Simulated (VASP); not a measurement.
VASP runs on AlFe (space group Pm-3m) share one base input (PBE GGA, plane waves, VASP's PBE PAW potentials (set 64)) and change the settings named in each case.

**INCAR**
```
SYSTEM  =  AlFe
PREC  =  Accurate; ENCUT  =  300; LREAL  =  .False.
LASPH  =  .True.
EDIFF  =  1E-6; NELM  =  100; ALGO  =  Normal
LMAXMIX  =  4
ISMEAR  =  0; SIGMA  =  0.1
GGA  =  PE
ISPIN  =  2
ISIF  =  2
LWAVE  =  .False.; LCHARG  =  .False.; LORBIT  =  11
```

POSCAR:
```
AlFe
1
    2.9075420000     0.0000000000     0.0000000000
    0.0000000000     2.9075420000     0.0000000000
    0.0000000000     0.0000000000     2.9075420000
Al Fe
1 1
Direct
  0.0000000000   0.0000000000   0.0000000000
  0.5000000000   0.5000000000   0.5000000000
```

KPOINTS:
```
Automatic mesh
0
Gamma
11 11 11
0 0 0
```

POTCAR, in this order: Al Fe (PBE.64 set). Program: vasp_std. The INCAR's line for the spin-polarised start is left out here.

```
change                                           E (eV/atom)  P (GPa)  moment (μB)  −TS (eV)
-----------------------------------------------  -----------  -------  -----------  --------
base run                                             -6.3167    -5.73         0.71   -0.0111
SIGMA = 0.05                                         -6.3170    -5.78         0.71   -0.0023
ISMEAR = -1                                          -6.3167    -5.37         0.71   -0.0772
ISMEAR = -1, SIGMA = 0.3                             -6.3197    -4.15         0.13   -0.6542
ISMEAR = 1                                           -6.3169    -5.80         0.71    0.0015
ISMEAR = 1, SIGMA = 0.2                              -6.3164    -5.75         0.71    0.0009
ISMEAR = -5, SIGMA removed                           -6.3171    -5.54         0.76    0.0000
GGA removed, POTCAR Al Fe (LDA.64 set)               -7.1019   -15.76         0.68   -0.0116
GGA = PS                                             -6.8393   -10.66         0.71   -0.0112
GGA = RP                                             -5.9224    -2.06         0.71   -0.0111
GGA = RE                                             -6.0052    -3.00         0.71   -0.0111
GGA removed, LMIXTAU = .TRUE., METAGGA = R2SCAN     -10.6570     1.54         1.96   -0.0150
GGA = 91                                             -6.2815    -5.75         0.70   -0.0111
```
 Energies of different potentials or functionals have different zeros.  The run has a spin-polarised start.

The structure comes from a computed database's AlFe entry; how it stands against other phases isn't given here. The cell was rescaled and not relaxed at this level. The pressures include the Pulay stress of the low 300 eV cutoff, so they don't give the true distance from the equilibrium volume.
